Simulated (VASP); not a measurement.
# Li3Au (Pm-3m) in VASP: notebook

The runs below take Li3Au through single point, with PBEsol.

Program: VASP 6.6.1. These are calculated values, not measurements. Logs are shortened: lines on timing, memory, paths and dates and some standing lists are left out, and cuts for length are marked.

## (1) The cell of the first run

Symmetry: Pm-3m, No. 221, cubic system. The conventional cell has a = 4.945 Å, b = 4.945 Å, c = 4.945 Å, α = 90.00°, β = 90.00°, γ = 90.00°. Au (site symmetry m-3m) has 6 Li at 2.47 Å within 3.3 Å. Within 3.3 Å of Li (site symmetry 4/mmm) lie 2 Au at 2.47 Å.

## (2) Single point, PBEsol

The input, INCAR:

```
SYSTEM = Li3Au
  PREC = Accurate
  ENCUT = 750
  EDIFF = 1E-6
  ISMEAR = 0
  SIGMA = 0.05
  LREAL = .False.
  LASPH = .True.
  NELM = 120
  ALGO = Normal
  ISIF = 2
  LWAVE = .False.
  LCHARG = .True.
  GGA = PS
  LELF = .True.
  LVHAR = .True.
  NBANDS = 18
  GGA_COMPAT = .False.
```

The input, KPOINTS:

```
Automatic mesh
0
Gamma
  5 5 5
  0 0 0
```

The input, POSCAR:

```
Li3Au
1.0
    4.9445724567      0.0000000000      0.0000000000
    0.0000000000      4.9445724567      0.0000000000
    0.0000000000      0.0000000000      4.9445724567
Au Li
1 3
Direct
    0.0000000000      0.0000000000      0.0000000000
    0.5000000000      0.0000000000      0.0000000000
    0.0000000000      0.0000000000      0.5000000000
    0.0000000000      0.5000000000      0.0000000000
```

Potentials or basis: VASP PAW PBE potentials, release 64 (Au, Li_sv).

Run with:

```console
> cat potpaw_PBE.64/Au/POTCAR potpaw_PBE.64/Li_sv/POTCAR > POTCAR
> mpirun -np 1 vasp_std > vasp.out
```

OUTCAR:

```text
SYSTEM = Li3Au
   PREC = Accurate
   ENCUT = 750
   EDIFF = 1E-6
   ISMEAR = 0
   LREAL = .False.
   LASPH = .True.
   NELM = 120
   ISIF = 2
   GGA = PS

 ion  position               nearest neighbor table
   1  0.000  0.000  0.000-   2 2.47   3 2.47   4 2.47   3 2.47   4 2.47   2 2.47
   2  0.500  0.000  0.000-   1 2.47   1 2.47
   3  0.000  0.000  0.500-   1 2.47   1 2.47
   4  0.000  0.500  0.000-   1 2.47   1 2.47

  LATTYP: Found a simple cubic cell.
 ALAT       =     4.9445724567

  Lattice vectors:

 A1 = (   4.9445724567,   0.0000000000,   0.0000000000)
 A2 = (   0.0000000000,   4.9445724567,   0.0000000000)
 A3 = (   0.0000000000,   0.0000000000,   4.9445724567)

Analysis of symmetry for initial positions (statically):
=====================================================================
 Subroutine PRICEL returns:
 Original cell was already a primitive cell.

 Routine SETGRP: Setting up the symmetry group for a
 simple cubic supercell.

 Subroutine GETGRP returns: Found 48 space group operations
 (whereof 48 operations were pure point group operations)
 out of a pool of 48 trial point group operations.

The static configuration has the point symmetry O_h .

Analysis of symmetry for dynamics (positions and initial velocities):
=====================================================================
 Subroutine PRICEL returns:
 Original cell was already a primitive cell.

 Routine SETGRP: Setting up the symmetry group for a
 simple cubic supercell.

 Subroutine GETGRP returns: Found 48 space group operations
 (whereof 48 operations were pure point group operations)
 out of a pool of 48 trial point group operations.

The dynamic configuration has the point symmetry O_h .

 Subroutine INISYM returns: Found 48 space group operations
 (whereof 48 operations are pure point group operations),
 and found     1 'primitive' translations

----------------------------------------------------------------------------------------

                                     Primitive cell

  volume of cell :     120.8888

  direct lattice vectors                    reciprocal lattice vectors
     4.944572457  0.000000000  0.000000000     0.202241955  0.000000000  0.000000000
     0.000000000  4.944572457  0.000000000     0.000000000  0.202241955  0.000000000
     0.000000000  0.000000000  4.944572457     0.000000000  0.000000000  0.202241955

  length of vectors
     4.944572457  4.944572457  4.944572457     0.202241955  0.202241955  0.202241955

  position of ions in fractional coordinates (direct lattice)
     0.000000000  0.000000000  0.000000000
     0.500000000  0.000000000  0.000000000
     0.000000000  0.000000000  0.500000000
     0.000000000  0.500000000  0.000000000

  ion indices of the primitive-cell ions
   primitive index   ion index
                 1           1
                 2           2
                 3           3
                 4           4

----------------------------------------------------------------------------------------

 KPOINTS: Automatic mesh

Automatic generation of k-mesh.
 Grid dimensions read from file:
 generate k-points for:    5    5    5

 Generating k-lattice:

  Cartesian coordinates                     Fractional coordinates (reciprocal lattice)
     0.040448391  0.000000000  0.000000000     0.200000000  0.000000000  0.000000000
     0.000000000  0.040448391  0.000000000     0.000000000  0.200000000  0.000000000
     0.000000000  0.000000000  0.040448391     0.000000000  0.000000000  0.200000000

  Length of vectors
     0.040448391  0.040448391  0.040448391

  Shift w.r.t. Gamma in fractional coordinates (k-lattice)
     0.000000000  0.000000000  0.000000000

 Subroutine IBZKPT returns following result:
 ===========================================

 Found     10 irreducible k-points:

 Following reciprocal coordinates:
            Coordinates               Weight
  0.000000  0.000000  0.000000      1.000000
  0.200000  0.000000  0.000000      6.000000
  0.400000  0.000000  0.000000      6.000000
  0.200000  0.200000  0.000000     12.000000
  0.400000  0.200000  0.000000     24.000000
  0.400000  0.400000  0.000000     12.000000
  0.200000  0.200000  0.200000      8.000000
  0.400000  0.200000  0.200000     24.000000
  0.400000  0.400000  0.200000     24.000000
  0.400000  0.400000  0.400000      8.000000
   k-points           NKPTS =     10   k-points in BZ     NKDIM =     10   number of bands    NBANDS=     18
   number of dos      NEDOS =    301   number of ions     NIONS =      4
   total plane-waves  NPLWV = 110592
   dimension x,y,z NGX =    48 NGY =   48 NGZ =   48
   dimension x,y,z NGXF=    96 NGYF=   96 NGZF=   96
   ions per type =               1   3
   NGX,Y,Z   is equivalent  to a cutoff of  16.14, 16.14, 16.14 a.u.
   NGXF,Y,Z  is equivalent  to a cutoff of  32.28, 32.28, 32.28 a.u.
 SYSTEM =  Li3Au
   PREC   = accura    normal or accurate (medium, high low for compatibility)
   ISTART =      0    job   : 0-new  1-cont  2-samecut
   ICHARG =      2    charge: 1-file 2-atom 10-const
   ISPIN  =      1    spin polarized calculation?
   LNONCOLLINEAR =      F non collinear calculations
   LSORBIT =      F    spin-orbit coupling
   LASPH  =      T    aspherical Exc in radial PAW
   ENCUT  =  750.0 eV  55.12 Ry    7.42 a.u.  11.04 11.04 11.04*2*pi/ulx,y,z
   NELM   =    120;   NELMIN=  2; NELMDL= -5     # of ELM steps
   EDIFF  = 0.1E-05   stopping-criterion for ELM
   LREAL  =      F    real-space projection
   EDIFFG = 0.1E-04   stopping-criterion for IOM
   NSW    =      0    number of steps for IOM
   IBRION =     -1    ionic relax: 0-MD 1-quasi-New 2-CG
   NFREE  =      0    steps in history (QN), initial steepest desc. (CG)
   ISIF   =      2    stress and relaxation
   ISYM   =      2    0-nonsym 1-usesym 2-fastsym
   POTIM  = 0.5000    time-step for ionic-motion
   TEBEG  =    0.0;   TEEND  =   0.0 temperature during run
   PSTRESS=    0.0 pullay stress
   NELECT =      20.0000    total number of electrons
   NUPDOWN=      -1.0000    fix difference up-down
   EMIN   =  10.00;   EMAX   =-10.00  energy-range for DOS
   EFERMI =   0.00;   METHOD = LEGACY
   ISMEAR =     0;   SIGMA  =   0.05  broadening in eV -4-tet -1-fermi 0-gaus
   EFERMI_NEDOS =   21; number of points for ismear=-14 and -15
   IALGO  =     38    algorithm
   IMIX   =      4    mixing-type and parameters
     AMIX     =   0.40;   BMIX     =  1.00
     AMIX_MAG =   1.60;   BMIX_MAG =  1.00
  volume/ion in A,a.u.               =      30.22       203.95
  Fermi-wavevector in a.u.,A,eV,Ry     =   0.898717  1.698328 10.989310  0.807691
  Thomas-Fermi vector in A             =   2.021461
   LORBIT       =      0    0 simple, 1 ext, 2 COOP (PROOUT), +10 PAW based schemes
   GGA     = PS    functional components
   LHFCALC =     F    Hartree Fock is set to
   AEXX    =    0.0000 exact exchange contribution
   IVDW    =     0    specifies the selected vdW correction
   LEPSILON=     F    determine dielectric tensor
   LRPA    =     F    only Hartree local field effects (RPA)
 non-spin polarized calculation
 Gauss-broadening in eV      SIGMA  =   0.05
  energy-cutoff  :      750.00
  volume of cell :      120.89
 maximum number of plane-waves:      5682
 NGX is ok and might be reduce to    48
   NGX = 23   NGY = 23   NGZ = 23

 number of electron      19.9999986 magnetization

 Free energy of the ion-electron system (eV)
  ---------------------------------------------------
  ext. energy  EPLUGINS =         0.00000000
  ---------------------------------------------------
  free energy    TOTEN  =        -9.56021397 eV

  energy without entropy =       -9.55703365  energy(sigma->0) =       -9.55862381

 E-fermi :   0.2900     XC(G=0):  -6.6322

 val. band max:        0.2434716615   @ k =   0.4000   0.4000   0.0000
 cond. band min:       0.5191428561   @ k =   0.4000   0.4000   0.2000
 fundamental gap:      0.2756711947
 Fermi energy:         0.2900278411

 k-point     1 :       0.0000    0.0000    0.0000
  band No.  band energies     occupation
      1     -45.8156      2.00000
      2     -45.8117      2.00000
      3     -45.8117      2.00000
      4      -4.3357      2.00000
      5      -4.2708      2.00000
      6      -4.2708      2.00000
[... 10 lines left out ...]
     17       7.0630      0.00000
     18       7.0630      0.00000

 k-point     2 :       0.2000    0.0000    0.0000
  band No.  band energies     occupation
      1     -45.8152      2.00000
      2     -45.8118      2.00000
      3     -45.8117      2.00000
      4      -4.3011      2.00000
      5      -4.2670      2.00000
      6      -4.2362      2.00000
[... 10 lines left out ...]
     17       6.4301      0.00000
     18       7.2351      0.00000

 k-point     3 :       0.4000    0.0000    0.0000
  band No.  band energies     occupation
      1     -45.8144      2.00000
      2     -45.8121      2.00000
      3     -45.8117      2.00000
      4      -4.3494      2.00000
      5      -4.2606      2.00000
      6      -4.1011      2.00000
[... 10 lines left out ...]
     17       6.1008      0.00000
     18       7.4623      0.00000

 k-point     4 :       0.2000    0.2000    0.0000
  band No.  band energies     occupation
      1     -45.8148      2.00000
      2     -45.8118      2.00000
      3     -45.8117      2.00000
      4      -4.3133      2.00000
      5      -4.2812      2.00000
      6      -4.1548      2.00000
[... 81 lines left out ...]
      4      -4.3583      2.00000
      5      -4.3054      2.00000
      6      -4.1465      2.00000
[... 10 lines left out ...]
     17       7.4144      0.00000
     18       7.4968      0.00000

 k-point     9 :       0.4000    0.4000    0.2000
  band No.  band energies     occupation
      1     -45.8130      2.00000
      2     -45.8121      2.00000
      3     -45.8121      2.00000
      4      -4.3780      2.00000
      5      -4.3295      2.00000
      6      -4.2049      2.00000
[... 10 lines left out ...]
     17       7.6008      0.00000
     18       8.1896      0.00000

 k-point    10 :       0.4000    0.4000    0.4000
  band No.  band energies     occupation
      1     -45.8125      2.00000
      2     -45.8121      2.00000
      3     -45.8121      2.00000
      4      -4.3756      2.00000
      5      -4.3756      2.00000
      6      -4.1986      2.00000
[... 10 lines left out ...]
     17       9.6297      0.00000
     18       9.8519      0.00000

------------------------ aborting loop because EDIFF is reached ----------------------------------------

  FORCE on cell =-STRESS in cart. coord.  units (eV):
  Direction    XX          YY          ZZ          XY          YZ          ZX
  --------------------------------------------------------------------------------------
  -------------------------------------------------------------------------------------
  Total        0.1365785      0.1365785      0.1365785      0.0000000      0.0000000      0.0000000
  in kB        1.8101165      1.8101165      1.8101165      0.0000000      0.0000000      0.0000000
  external PRESSURE =       1.8101165 kB  Pullay stress =       0.0000000 kB

 VOLUME and BASIS-vectors are now :
 -----------------------------------------------------------------------------
  energy-cutoff  :      750.00
  volume of cell :      120.89
      direct lattice vectors                 reciprocal lattice vectors
     4.944572457  0.000000000  0.000000000     0.202241955  0.000000000  0.000000000
     0.000000000  4.944572457  0.000000000     0.000000000  0.202241955  0.000000000
     0.000000000  0.000000000  4.944572457     0.000000000  0.000000000  0.202241955

 POSITION                                       TOTAL-FORCE (eV/Angst)
 -----------------------------------------------------------------------------------
      0.00000      0.00000      0.00000         0.000000      0.000000      0.000000
      2.47229      0.00000      0.00000         0.000000      0.000000      0.000000
      0.00000      0.00000      2.47229         0.000000      0.000000      0.000000
      0.00000      2.47229      0.00000         0.000000      0.000000      0.000000
 -----------------------------------------------------------------------------------
    total drift:                                0.000000      0.000000      0.000000

  FREE ENERGIE OF THE ION-ELECTRON SYSTEM (eV)
  ---------------------------------------------------
  free  energy   TOTEN  =        -9.5602139713 eV

  energy  without entropy=       -9.5570336538  energy(sigma->0) =       -9.55862381
```

It took 46 s on 1 thread of Intel Xeon 8481C, shared host; peak memory 0.33 GiB.

What came out:

```
Free energy            : -9.5602 eV
Pressure               : 0.2 GPa
Band gap on the k mesh : zero (bands 10 and 11 overlap by 0.99 eV)
```

Levels at points of the mesh, in eV from the Fermi level:
```
           k point  band 6  band 7  band 8  band 9  band 10  band 11  band 12  band 13  band 14  band 15
(0.00, 0.00, 0.00)   -4.56   -4.32   -4.32   -4.32     0.94     0.94     0.94     2.28     4.88     4.88
```

Caveat: the PAW data sets were made with another functional, which shifts forces and pressure a little; spin-orbit coupling is left out, which moves the levels of the heavy elements.

[end of part 1 of 2]

The gap in the log of VASP goes by the Fermi energy; the results here count the filled bands.